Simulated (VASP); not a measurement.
Level of theory: TPSS meta-GGA, VASP's PBE PAW potentials (set 64) (plane waves; VASP 6.6.1).

The input files of a VASP run:

INCAR:
```
LWAVE  =  F
IBRION  =  2
EDIFF  =  1E-6
PREC  =  Accurate
LCHARG  =  F
ENCUT  =  520   # plane-wave cut-off (eV)
SIGMA  =  0.05
LREAL  =  F
METAGGA  =  TPSS
ALGO  =  Normal   # blocked Davidson
SYSTEM  =  GaAs
ISIF  =  3   # ions, shape and volume
NSW  =  60   # most ionic steps
EDIFFG  =  -0.01
LASPH  =  T   # aspherical one-centre terms
NELM  =  100   # most electronic steps
LMAXMIX  =  4
ISMEAR  =  0   # Gaussian
LMIXTAU  =  T
```

KPOINTS:
```
kpoints
0
G
 7 7 7
0 0 0
```

**POSCAR**
```
GaAs
1
    0.0000000000     2.8250000000     2.8250000000
    2.8250000000     0.0000000000     2.8250000000
    2.8250000000     2.8250000000     0.0000000000
Ga As
1 1
Direct
  0.0000000000   0.0000000000   0.0000000000
  0.2500000000   0.2500000000   0.2500000000
```

POTCAR, in this order: Ga_d As (PBE.64 set). Program: vasp_std.

What VASP printed:

OUTCAR:
```
 ion  position               nearest neighbor table
   1  0.000  0.000  0.000-   2 2.45   2 2.45   2 2.45   2 2.45
   2  0.250  0.250  0.250-   1 2.45   1 2.45   1 2.45   1 2.45
  LATTYP: Found a face centered cubic cell.
 ALAT       =     5.6500000000
 Subroutine PRICEL returns:
 Original cell was already a primitive cell.
 Subroutine GETGRP returns: Found 24 space group operations
The static configuration has the point symmetry T_d .
The dynamic configuration has the point symmetry T_d .
 Subroutine INISYM returns: Found 24 space group operations
 Subroutine IBZKPT returns following result:
 Found     20 irreducible k-points:

 Following reciprocal coordinates:
            Coordinates               Weight
  0.000000  0.000000  0.000000      1.000000
  0.142857  0.000000  0.000000      8.000000
  0.285714  0.000000  0.000000      8.000000
  0.428571  0.000000  0.000000      8.000000
  0.142857  0.142857  0.000000      6.000000
  0.285714  0.142857  0.000000     24.000000
  0.428571  0.142857  0.000000     24.000000
 -0.428571  0.142857  0.000000     24.000000
 -0.285714  0.142857  0.000000     24.000000
 -0.142857  0.142857  0.000000     12.000000
  0.285714  0.285714  0.000000      6.000000
  0.428571  0.285714  0.000000     24.000000
 -0.428571  0.285714  0.000000     24.000000
 -0.285714  0.285714  0.000000     12.000000
  0.428571  0.428571  0.000000      6.000000
 -0.428571  0.428571  0.000000     12.000000
  0.428571  0.285714  0.142857     24.000000
 -0.428571  0.285714  0.142857     48.000000
 -0.428571  0.428571  0.142857     24.000000
 -0.285714  0.428571  0.142857     24.000000
   k-points           NKPTS =     20   k-points in BZ     NKDIM =     20   number of bands    NBANDS=     13
   number of dos      NEDOS =    301   number of ions     NIONS =      2
   total plane-waves  NPLWV =  27000
   dimension x,y,z NGX =    30 NGY =   30 NGZ =   30
   dimension x,y,z NGXF=    60 NGYF=   60 NGZF=   60
   ions per type =               1   1
   PREC   = accura    normal or accurate (medium, high low for compatibility)
   ISTART =      0    job   : 0-new  1-cont  2-samecut
   ICHARG =      2    charge: 1-file 2-atom 10-const
   ISPIN  =      1    spin polarized calculation?
   LNONCOLLINEAR =      F non collinear calculations
   LSORBIT =      F    spin-orbit coupling
   INIWAV =      1    electr: 0-lowe 1-rand  2-diag
   ENCUT  =  520.0 eV  38.22 Ry    6.18 a.u.   7.43  7.43  7.43*2*pi/ulx,y,z
   NELM   =    100;   NELMIN=  2; NELMDL= -5     # of ELM steps
   EDIFF  = 0.1E-05   stopping-criterion for ELM
   LREAL  =      F    real-space projection
   NLSPLINE    = F    spline interpolate recip. space projectors
   LMAXMIX     =    4 max onsite mixed and CHGCAR
   VOSKOWN=      0    Vosko Wilk Nusair interpolation
   EDIFFG = -.1E-01   stopping-criterion for IOM
   NSW    =     60    number of steps for IOM
   NBLOCK =      1;   KBLOCK =     60    inner block; outer block
   IBRION =      2    ionic relax: 0-MD 1-quasi-New 2-CG
   NFREE  =      1    steps in history (QN), initial steepest desc. (CG)
   ISIF   =      3    stress and relaxation
   ISYM   =      2    0-nonsym 1-usesym 2-fastsym
   TEIN   =    0.0    initial temperature
   TEBEG  =    0.0;   TEEND  =   0.0 temperature during run
   SMASS  =  -3.00    Nose mass-parameter (am)
   PSTRESS=    0.0 pullay stress
   NELECT =      18.0000    total number of electrons
   EFERMI =   0.00;   METHOD = LEGACY
   ISMEAR =     0;   SIGMA  =   0.05  broadening in eV -4-tet -1-fermi 0-gaus
   IALGO  =     38    algorithm
   LDIAG  =      T    sub-space diagonalisation (order eigenvalues)
   IMIX   =      4    mixing-type and parameters
     AMIX     =   0.40;   BMIX     =  1.00
     AMIX_MAG =   1.60;   BMIX_MAG =  1.00
...
```

### OSZICAR
```
       N       E                     dE             d eps       ncg     rms          rms(c)
DAV:   1     0.649897449468E+02    0.64990E+02   -0.95587E+03   528   0.188E+03
DAV:   2    -0.183510759002E+02   -0.83341E+02   -0.80885E+02   555   0.329E+02
DAV:   3    -0.241601294658E+02   -0.58091E+01   -0.57761E+01   670   0.747E+01
DAV:   4    -0.242547225169E+02   -0.94593E-01   -0.94564E-01   571   0.107E+01
DAV:   5    -0.242564325172E+02   -0.17100E-02   -0.17099E-02   650   0.123E+00    0.272E+00
DAV:   6    -0.241564953191E+02    0.99937E-01   -0.35367E+00   530   0.226E+01    0.183E+00
DAV:   7    -0.241598241540E+02   -0.33288E-02   -0.18944E-01   741   0.466E+00    0.119E+00
DAV:   8    -0.238550113122E+02    0.30481E+00   -0.31863E-01   530   0.680E+00    0.538E-01
DAV:   9    -0.241109504309E+02   -0.25594E+00   -0.76076E-02   525   0.376E+00    0.505E-01
DAV:  10    -0.241391575767E+02   -0.28207E-01   -0.10568E-02   593   0.168E+00    0.171E-01
DAV:  11    -0.241674966455E+02   -0.28339E-01   -0.40767E-02   525   0.187E+00    0.171E-01
DAV:  12    -0.241701880038E+02   -0.26914E-02   -0.17471E-03   710   0.573E-01    0.113E-01
DAV:  13    -0.241720086572E+02   -0.18207E-02   -0.35617E-04   520   0.176E-01    0.870E-02
DAV:  14    -0.241746405430E+02   -0.26319E-02   -0.12263E-03   530   0.347E-01    0.272E-02
DAV:  15    -0.241758817781E+02   -0.12412E-02   -0.63259E-04   530   0.300E-01    0.163E-02
DAV:  16    -0.241758960571E+02   -0.14279E-04   -0.10690E-05   610   0.304E-02    0.124E-02
DAV:  17    -0.241758982509E+02   -0.21938E-05   -0.25227E-06   489   0.301E-02    0.981E-03
DAV:  18    -0.241759014637E+02   -0.32128E-05   -0.69167E-06   555   0.460E-02    0.284E-03
DAV:  19    -0.241759021480E+02   -0.68432E-06   -0.52229E-07   335   0.953E-03
   1 F= -.24175902E+02 E0= -.24175902E+02  d E =-.241759E+02
       N       E                     dE             d eps       ncg     rms          rms(c)
DAV:   1    -0.244679683494E+02   -0.29207E+00   -0.42817E+00   675   0.446E+01    0.312E+00
DAV:   2    -0.242492795523E+02    0.21869E+00   -0.35452E-01   635   0.130E+01    0.149E+00
DAV:   3    -0.241883509820E+02    0.60929E-01   -0.10379E-01   675   0.661E+00    0.270E-01
DAV:   4    -0.241829407095E+02    0.54103E-02   -0.16658E-02   613   0.241E+00    0.945E-02
DAV:   5    -0.241836979511E+02   -0.75724E-03   -0.36631E-03   520   0.861E-01    0.677E-02
DAV:   6    -0.241845030099E+02   -0.80506E-03   -0.13903E-03   565   0.553E-01    0.130E-02
DAV:   7    -0.241848466787E+02   -0.34367E-03   -0.36118E-04   525   0.243E-01    0.877E-03
DAV:   8    -0.241849569345E+02   -0.11026E-03   -0.51152E-05   565   0.790E-02    0.380E-03
DAV:   9    -0.241849597178E+02   -0.27833E-05   -0.61698E-06   590   0.341E-02    0.767E-04
DAV:  10    -0.241849609218E+02   -0.12041E-05   -0.21898E-06   519   0.240E-02    0.533E-04
DAV:  11    -0.241849615625E+02   -0.64065E-06   -0.89450E-07   360   0.128E-02
   2 F= -.24184962E+02 E0= -.24184962E+02  d E =-.905941E-02
       N       E                     dE             d eps       ncg     rms          rms(c)
DAV:   1    -0.242062421177E+02   -0.21281E-01   -0.28560E-01   670   0.107E+01    0.843E-01
DAV:   2    -0.241905826576E+02    0.15659E-01   -0.28384E-02   635   0.420E+00    0.389E-01
DAV:   3    -0.241865038838E+02    0.40788E-02   -0.58210E-03   670   0.157E+00    0.841E-02
DAV:   4    -0.241861885696E+02    0.31531E-03   -0.95929E-04   598   0.524E-01    0.228E-02
DAV:   5    -0.241861900326E+02   -0.14630E-05   -0.21586E-04   525   0.177E-01    0.183E-02
DAV:   6    -0.241862653518E+02   -0.75319E-04   -0.10004E-04   562   0.139E-01    0.331E-03
DAV:   7    -0.241862902408E+02   -0.24889E-04   -0.23767E-05   525   0.584E-02    0.264E-03
DAV:   8    -0.241862971054E+02   -0.68646E-05   -0.31153E-06   585   0.185E-02    0.812E-04
DAV:   9    -0.241862969383E+02    0.16710E-06   -0.34329E-07   365   0.677E-03
   3 F= -.24186297E+02 E0= -.24186297E+02  d E =-.103948E-01
```

File OUTCAR:
```
------------------------ aborting loop because EDIFF is reached ----------------------------------------
  FORCE on cell =-STRESS in cart. coord.  units (eV):
  Direction    XX          YY          ZZ          XY          YZ          ZX
  --------------------------------------------------------------------------------------
  Total       -0.0084482     -0.0084482     -0.0084482      0.0000000      0.0000000     -0.0000000
  in kB       -0.2903543     -0.2903543     -0.2903543      0.0000000      0.0000000     -0.0000000
  external PRESSURE =      -0.2903543 kB  Pullay stress =       0.0000000 kB
  volume of cell :       46.62
      direct lattice vectors                 reciprocal lattice vectors
     0.000000000  2.856528996  2.856528996    -0.175037607  0.175037607  0.175037607
     2.856528996  0.000000000  2.856528996     0.175037607 -0.175037607  0.175037607
     2.856528996  2.856528996  0.000000000     0.175037607  0.175037607 -0.175037607
  FREE ENERGIE OF THE ION-ELECTRON SYSTEM (eV)
  ---------------------------------------------------
  free  energy   TOTEN  =       -24.1862969383 eV

  energy  without entropy=      -24.1862969383  energy(sigma->0) =      -24.18629694

 reached required accuracy - stopping structural energy minimisation
```
(Selected blocks of OUTCAR.)

CONTCAR:
```
GaAs
   1.00000000000000
     0.0000000000000000    2.8565289963378637    2.8565289963378637
     2.8565289963378637    0.0000000000000000    2.8565289963378637
     2.8565289963378637    2.8565289963378637    0.0000000000000000
  Ga              As
     1     1
Direct
     0.0000000000000000    0.0000000000000000    0.0000000000000000
     0.2500000000000000    0.2500000000000000    0.2500000000000000
```

**OUTCAR**
```
 val. band max:        3.5886734946   @ k =   0.0000   0.0000   0.0000

 cond. band min:       4.0213541192   @ k =   0.0000   0.0000   0.0000


 Fermi energy:         3.7957048368

 k-point     1 :       0.0000    0.0000    0.0000
  band No.  band energies     occupation
      1     -11.2248      2.00000
      2     -11.2248      2.00000
      3     -11.2248      2.00000
      4     -11.1520      2.00000
      5     -11.1520      2.00000
      6      -9.0824      2.00000
      7       3.5887      2.00000
      8       3.5887      2.00000
      9       3.5887      2.00000
     10       4.0214      0.00000
     11       7.4302      0.00000
     12       7.4302      0.00000
     13       7.4302      0.00000

 k-point     2 :       0.1429    0.0000    0.0000
  band No.  band energies     occupation
      1     -11.2407      2.00000
      2     -11.2206      2.00000
      3     -11.2206      2.00000
      4     -11.1522      2.00000
      5     -11.1522      2.00000
      6      -8.8510      2.00000
      7       1.3114      2.00000
      8       3.3049      2.00000
      9       3.3050      2.00000
     10       5.1910      0.00000
     11       7.8501      0.00000
     12       7.8502      0.00000
     13       8.0042      0.00000

 k-point     3 :       0.2857    0.0000    0.0000
  band No.  band energies     occupation
      1     -11.2729      2.00000
      2     -11.2124      2.00000
      3     -11.2124      2.00000
      4     -11.1512      2.00000
      5     -11.1512      2.00000
      6      -8.2245      2.00000
      7      -1.0591      2.00000
      8       2.8227      2.00000
      9       2.8227      2.00000
     10       4.9397      0.00000
     11       8.3487      0.00000
     12       8.3487      0.00000
     13      10.0862      0.00000

 k-point     4 :       0.4286    0.0000    0.0000
  band No.  band energies     occupation
      1     -11.2960      2.00000
      2     -11.2074      2.00000
      3     -11.2074      2.00000
...
```

Energy and stress use the plane-wave basis of the starting cell.

The compound is GaAs in the zinc blende structure. This run relaxes it. Symmetry was kept, so distortions that lower it aren't found.
